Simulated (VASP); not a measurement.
Given:

```
CELL_PARAMETERS angstrom
      2.10630    -3.64822     0.00000
      2.10630     3.64822     0.00000
      0.00000     0.00000     5.90580
ATOMIC_POSITIONS crystal
  Mn 0.00000 0.00000 0.50000
  Mn 0.00000 0.00000 0.00000
  Sb 0.33333 0.66667 0.25000
  Sb 0.66667 0.33333 0.75000
```
Starting moments (μB, in the order of the record's atoms Mn Mn Sb Sb): 3.6 3.6 0.0 0.0.

Calculation: PBE GGA, VASP's PBE PAW potentials (set 64) (plane waves; VASP 6.6.1). Numerical set-up: 400 eV cut-off, 1×1×1 Γ-centred mesh, first-order Methfessel-Paxton smearing of 0.10 eV, potentials Mn_pv Sb.

The moments were started parallel, and other spin orders were not tried in this run.

Problem. Give the stress tensor in GPa (positive for a compressed cell).

Solution. 
```
  0.52    0.00    0.00
  0.00    0.52    0.00
  0.00    0.00  -33.82
```
The pressure is its mean diagonal, -10.93 GPa.

The compound is MnSb in the NiAs type structure. The cell was not relaxed at this level. The k-mesh is coarse (spacing up to 1.72 per Å, 2π included), so the numbers may not be converged in it. The run is one of a series of settings (KPOINTS 1×1×1 Γ-centred mesh against the base run), some of them coarse on purpose.
